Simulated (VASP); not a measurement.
HfTe2, a slab with vacuum:

```
CELL_PARAMETERS angstrom
4.02919 0.00000 0.00000
-2.01460 3.48938 0.00000
0.00000 0.00000 31.35191
ATOMIC_POSITIONS crystal
Hf 0.00000 0.00000 0.28706
Te 0.33333 0.66667 0.34205
Te 0.66667 0.33333 0.23208
```

The cell was built by a generator and needn't be a form met in nature.

Base run:

```yaml
Program: VASP 6.6.1
Functional: PBE
Potentials_or_basis: VASP PAW PBE potentials, release 64 (Hf_pv, Te)
Cutoff: 520 eV
k_mesh: 6 × 6 × 1
Occupations: fermi-dirac, width 0.02 eV
Spin: no spin polarisation
```

Its results: band gap on the k mesh none (metal or under the smearing width); largest force 0.224 eV/Å.

Question: The run is repeated on the same cell with these changes: functional from PBE to r2SCAN. What comes out?

Answer: Band gap on the k mesh 0.13 eV, indirect (least direct gap 0.86 eV); largest force 0.037 eV/Å.

r2SCAN gives the wider gap, since meta-GGAs in the generalised Kohn-Sham scheme recover part of the derivative discontinuity.

Caveats: the PAW data sets were made with another functional, which shifts forces and pressure a little (some runs); spin-orbit coupling is left out, which moves the levels of the heavy elements (some runs).

A k mesh can miss the band edges.

Wall time of the runs with 3 atoms in the input: PBE single point, 4.1 min; r2SCAN single point, 16 min. They ran on one MPI rank of Intel Xeon Platinum 8375C (Ice Lake). Launch command: `mpirun -np 1 vasp_std > vasp.out`. Each time covers all that its run computed. The hosts were shared, so the times are rough.
